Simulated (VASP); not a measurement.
```
CELL_PARAMETERS angstrom
     -2.16431     2.14863     2.17340
      2.16431    -2.14863     2.17340
      2.16431     2.14863    -2.17340
ATOMIC_POSITIONS crystal
  Na 0.00000 0.00000 0.00000
```

The numbers are results of PBE GGA, VASP's PBE PAW potentials (set 64) (plane waves; VASP), not measurements. Settings: 400 eV cut-off, 11×11×11 Γ-centred mesh, first-order Methfessel-Paxton smearing of 0.10 eV, potentials Na_pv.

**Question.** What does the run give for the energy per atom (σ→0), band gap (on the k-mesh) with the smallest direct gap where there is one?

**Answer.** 
```
Quantity                                                     Value
------------------------  ----------------------------------------
band gap (on the k-mesh)  none (metal, semimetal or under 0.01 eV)
energy per atom (σ→0)                               -1.307 eV/atom
```

The compound is Na in the bcc structure. The cell was not relaxed at this level, and the lattice is slightly strained from cubic to orthorhombic.
